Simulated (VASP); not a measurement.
Output of a VASP run:

### OSZICAR
```
...
DAV:   5    -0.229320786593E+02    0.74469E-05   -0.15554E-04  1085   0.766E-02    0.510E-02
DAV:   6    -0.229320759547E+02    0.27046E-05   -0.27762E-05  1078   0.351E-02    0.336E-02
DAV:   7    -0.229320777438E+02   -0.17891E-05   -0.10272E-05  1128   0.183E-02    0.156E-02
DAV:   8    -0.229320776622E+02    0.81534E-07   -0.24808E-06   959   0.902E-03    0.450E-03
DAV:   9    -0.229320779858E+02   -0.32361E-06   -0.28981E-07  1068   0.407E-03    0.125E-03
DAV:  10    -0.229320780649E+02   -0.79104E-07   -0.14277E-07   674   0.250E-03
   3 F= -.22932078E+02 E0= -.22932078E+02  d E =-.641473E-01
       N       E                     dE             d eps       ncg     rms          rms(c)
DAV:   1    -0.229861022621E+02   -0.54024E-01   -0.24077E+00   840   0.106E+01    0.174E+00
DAV:   2    -0.229516986789E+02    0.34404E-01   -0.12810E-01  1078   0.246E+00    0.762E-01
DAV:   3    -0.229459793071E+02    0.57194E-02   -0.15547E-02  1077   0.694E-01    0.352E-01
DAV:   4    -0.229447895383E+02    0.11898E-02   -0.23582E-03  1103   0.300E-01    0.211E-01
DAV:   5    -0.229444115082E+02    0.37803E-03   -0.94813E-04  1050   0.181E-01    0.902E-02
DAV:   6    -0.229444520965E+02   -0.40588E-04   -0.10451E-04  1043   0.729E-02    0.430E-02
DAV:   7    -0.229444682905E+02   -0.16194E-04   -0.27652E-05   987   0.307E-02    0.150E-02
DAV:   8    -0.229444736053E+02   -0.53148E-05   -0.59242E-06  1022   0.167E-02    0.461E-03
DAV:   9    -0.229444746571E+02   -0.10518E-05   -0.13991E-06  1029   0.780E-03    0.244E-03
DAV:  10    -0.229444747363E+02   -0.79201E-07   -0.14557E-07   900   0.258E-03
   4 F= -.22944475E+02 E0= -.22944475E+02  d E =-.123967E-01
       N       E                     dE             d eps       ncg     rms          rms(c)
DAV:   1    -0.229655201558E+02   -0.21045E-01   -0.10799E+00   840   0.710E+00    0.117E+00
DAV:   2    -0.229502523560E+02    0.15268E-01   -0.56770E-02  1078   0.164E+00    0.518E-01
DAV:   3    -0.229476765062E+02    0.25758E-02   -0.70481E-03  1077   0.465E-01    0.239E-01
DAV:   4    -0.229471555127E+02    0.52099E-03   -0.10366E-03  1096   0.198E-01    0.141E-01
DAV:   5    -0.229469927299E+02    0.16278E-03   -0.44102E-04  1050   0.122E-01    0.580E-02
DAV:   6    -0.229470123517E+02   -0.19622E-04   -0.44547E-05  1029   0.472E-02    0.285E-02
DAV:   7    -0.229470196446E+02   -0.72929E-05   -0.12351E-05   973   0.204E-02    0.977E-03
DAV:   8    -0.229470218575E+02   -0.22129E-05   -0.24683E-06  1029   0.106E-02    0.298E-03
DAV:   9    -0.229470223783E+02   -0.52074E-06   -0.62650E-07  1036   0.524E-03    0.154E-03
DAV:  10    -0.229470224093E+02   -0.30993E-07   -0.48978E-08   707   0.151E-03
   5 F= -.22947022E+02 E0= -.22947022E+02  d E =-.149443E-01
       N       E                     dE             d eps       ncg     rms          rms(c)
DAV:   1    -0.229471179271E+02   -0.95549E-04   -0.49425E-03   840   0.480E-01    0.800E-02
DAV:   2    -0.229470479251E+02    0.70002E-04   -0.26496E-04  1078   0.111E-01    0.356E-02
DAV:   3    -0.229470359191E+02    0.12006E-04   -0.31429E-05  1099   0.310E-02    0.164E-02
DAV:   4    -0.229470332325E+02    0.26867E-05   -0.48272E-06  1111   0.132E-02    0.960E-03
DAV:   5    -0.229470324291E+02    0.80339E-06   -0.20337E-06  1043   0.824E-03    0.393E-03
DAV:   6    -0.229470325586E+02   -0.12950E-06   -0.19195E-07   792   0.313E-03    0.185E-03
DAV:   7    -0.229470326209E+02   -0.62383E-07   -0.57135E-08   504   0.154E-03
   6 F= -.22947033E+02 E0= -.22947033E+02  d E =-.149546E-01
```

File OUTCAR:
```
------------------------ aborting loop because EDIFF is reached ----------------------------------------
  FORCE on cell =-STRESS in cart. coord.  units (eV):
  Direction    XX          YY          ZZ          XY          YZ          ZX
  --------------------------------------------------------------------------------------
  Total        0.0593578      0.0593578      0.0518951     -0.0000000      0.0000000      0.0000000
  in kB        1.2657520      1.2657518      1.1066173     -0.0000000      0.0000000      0.0000000
  external PRESSURE =       1.2127070 kB  Pullay stress =       0.0000000 kB
  volume of cell :       75.13
      direct lattice vectors                 reciprocal lattice vectors
     1.822696315 -3.157002342  0.000000000     0.274318874 -0.158378090  0.000000000
     1.822696315  3.157002342 -0.000000000     0.274318874  0.158378090 -0.000000000
    -0.000000000  0.000000000  6.528603173     0.000000000  0.000000000  0.153172122
  FREE ENERGIE OF THE ION-ELECTRON SYSTEM (eV)
  ---------------------------------------------------
  free  energy   TOTEN  =       -22.9470326209 eV

  energy  without entropy=      -22.9470326209  energy(sigma->0) =      -22.94703262

 reached required accuracy - stopping structural energy minimisation
```
(Selected blocks of OUTCAR.)

### POSCAR
```
HfS2
1
    1.7885894062    -3.0979275109     0.0000000000
    1.7885894062     3.0979275109     0.0000000000
    0.0000000000     0.0000000000     6.7799670914
Hf S
1 2
Direct
  0.0000000000   0.0000000000   0.0000000000
  0.3333330000   0.6666670000   0.2079918535
  0.6666670000   0.3333330000   0.7920081465
```

Write an INCAR and KPOINTS that could have produced this output.

Several could match; the one computed here: the input of the run itself, PW91 GGA, plane waves, VASP's PBE PAW potentials (set 64).

**INCAR**
```
SYSTEM = HfS2
PREC = Accurate
ENCUT = 520
EDIFF = 1E-7
NELM = 100
ALGO = Normal
LREAL = .FALSE.
LASPH = .TRUE.
ISMEAR = 0
SIGMA = 0.05
GGA = 91
LMAXMIX = 6
LWAVE = .FALSE.
LCHARG = .FALSE.
ISIF = 4
IBRION = 2
NSW = 30
EDIFFG = -0.01
```

### KPOINTS
```
Automatic mesh
0
gamma
  7 7 4
```

POTCAR, in this order: Hf_pv S (PBE.64 set). Program: vasp_std.

Without a dispersion term in the relaxation, distances and binding between the weakly bound layers, chains or molecules are unreliable, and so is what depends on them.

The compound is HfS2 in the 1T layered structure. This cell is one point of a volume scan, at 0.94 of the reference volume. Symmetry was kept, so distortions that lower it aren't found.
